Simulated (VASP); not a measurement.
Computed with PBEsol GGA, VASP's PBE PAW potentials (set 64) (plane waves; VASP).

Input for VASP

**POSCAR**
```
SrTe
1
    0.0000000000     3.3072879434     3.3072879434
    3.3072879434     0.0000000000     3.3072879434
    3.3072879434     3.3072879434     0.0000000000
Sr Te
1 1
Direct
  0.0000000000   0.0000000000   0.0000000000
  0.5000000000   0.5000000000   0.5000000000
```

INCAR:
```
! general
SYSTEM   =  SrTe
PREC     =  Accurate
ENCUT    =  400
LREAL    =  F
LASPH    =  T

! electronic loop
EDIFF    =  1E-6
NELM     =  100
ALGO     =  Normal
LMAXMIX  =  4

! smearing
ISMEAR   =  0
SIGMA    =  0.05

! functional
GGA      =  PS

! ions
IBRION   =  2
NSW      =  60
ISIF     =  3
EDIFFG   =  -0.01

! output
LWAVE    =  F
LCHARG   =  F
```

KPOINTS:
```
Automatic
0
G
6 6 6
```

POTCAR, in this order: Sr_sv Te (PBE.64 set). Program: vasp_std.

Output

### OSZICAR
```
       N       E                     dE             d eps       ncg     rms          rms(c)
DAV:   1     0.596678696083E+02    0.59668E+02   -0.60540E+03   384   0.949E+02
DAV:   2    -0.521070375922E+01   -0.64879E+02   -0.61843E+02   456   0.185E+02
DAV:   3    -0.880409119490E+01   -0.35934E+01   -0.35765E+01   576   0.395E+01
DAV:   4    -0.894028080922E+01   -0.13619E+00   -0.13609E+00   572   0.709E+00
DAV:   5    -0.894213708452E+01   -0.18563E-02   -0.18562E-02   528   0.934E-01    0.166E+01
DAV:   6    -0.884072149062E+01    0.10142E+00   -0.17222E-01   472   0.243E+00    0.992E+00
DAV:   7    -0.883328022259E+01    0.74413E-02   -0.18658E-01   520   0.287E+00    0.847E-01
DAV:   8    -0.883154537478E+01    0.17348E-02   -0.24667E-02   464   0.793E-01    0.278E-01
DAV:   9    -0.883169479603E+01   -0.14942E-03   -0.87235E-04   496   0.239E-01    0.985E-02
DAV:  10    -0.883177302205E+01   -0.78226E-04   -0.87273E-05   496   0.670E-02    0.190E-02
DAV:  11    -0.883177950440E+01   -0.64823E-05   -0.81132E-06   520   0.213E-02    0.205E-02
DAV:  12    -0.883177952670E+01   -0.22299E-07   -0.56323E-07   328   0.578E-03
   1 F= -.88317795E+01 E0= -.88317795E+01  d E =-.883178E+01
```

**OUTCAR**
```
------------------------ aborting loop because EDIFF is reached ----------------------------------------
  FORCE on cell =-STRESS in cart. coord.  units (eV):
  Direction    XX          YY          ZZ          XY          YZ          ZX
  --------------------------------------------------------------------------------------
  Total        0.0006011      0.0006011      0.0006011     -0.0000000      0.0000000      0.0000000
  in kB        0.0133103      0.0133103      0.0133103     -0.0000000      0.0000000      0.0000000
  external PRESSURE =       0.0133103 kB  Pullay stress =       0.0000000 kB
  volume of cell :       72.35
      direct lattice vectors                 reciprocal lattice vectors
     0.000000000  3.307287943  3.307287943    -0.151181273  0.151181273  0.151181273
     3.307287943  0.000000000  3.307287943     0.151181273 -0.151181273  0.151181273
     3.307287943  3.307287943  0.000000000     0.151181273  0.151181273 -0.151181273
 POSITION                                       TOTAL-FORCE (eV/Angst)
 -----------------------------------------------------------------------------------
      0.00000      0.00000      0.00000        -0.000000     -0.000000     -0.000000
      3.30729      3.30729      3.30729         0.000000      0.000000      0.000000
 -----------------------------------------------------------------------------------
    total drift:                                0.000000     -0.000000     -0.000000
  FREE ENERGIE OF THE ION-ELECTRON SYSTEM (eV)
  ---------------------------------------------------
  free  energy   TOTEN  =        -8.8317795267 eV

  energy  without entropy=       -8.8317795267  energy(sigma->0) =       -8.83177953

 reached required accuracy - stopping structural energy minimisation
```
(Selected blocks of OUTCAR.)

File OUTCAR:
```
 val. band max:        2.8890005556   @ k =   0.0000   0.0000   0.0000

 cond. band min:       4.4389185675   @ k =   0.5000   0.5000   0.0000


 Fermi energy:         3.2156045353

 k-point     1 :       0.0000    0.0000    0.0000
  band No.  band energies     occupation
      1     -31.6379      2.00000
      2     -13.6541      2.00000
      3     -13.6541      2.00000
      4     -13.6541      2.00000
      5      -7.1956      2.00000
      6       2.8890      2.00000
      7       2.8890      2.00000
      8       2.8890      2.00000
      9       5.6816      0.00000
     10       6.0764      0.00000
     11       6.0764      0.00000
     12       6.0764      0.00000

 k-point     2 :       0.1667    0.0000    0.0000
  band No.  band energies     occupation
      1     -31.6366      2.00000
      2     -13.6919      2.00000
      3     -13.6556      2.00000
      4     -13.6556      2.00000
      5      -7.0367      2.00000
      6       1.8011      2.00000
      7       2.5005      2.00000
      8       2.5005      2.00000
      9       5.9516      0.00000
     10       6.4429      0.00000
     11       6.4429      0.00000
     12       7.1038      0.00000

 k-point     3 :       0.3333    0.0000    0.0000
  band No.  band energies     occupation
      1     -31.6341      2.00000
      2     -13.7652      2.00000
      3     -13.6588      2.00000
      4     -13.6588      2.00000
      5      -6.6933      2.00000
      6       0.4630      2.00000
      7       1.9418      2.00000
      8       1.9418      2.00000
      9       6.2076      0.00000
     10       7.3453      0.00000
     11       7.3453      0.00000
     12       8.5525      0.00000

 k-point     4 :       0.5000    0.0000    0.0000
  band No.  band energies     occupation
      1     -31.6329      2.00000
      2     -13.8006      2.00000
      3     -13.6603      2.00000
      4     -13.6603      2.00000
      5      -6.5046      2.00000
      6      -0.0737      2.00000
...
```

Unless said otherwise, spin-orbit coupling is left out, though it shifts the bands of the heavy elements here.

The compound is SrTe in the rock salt structure. It was relaxed first. The start is the result of an earlier pass.
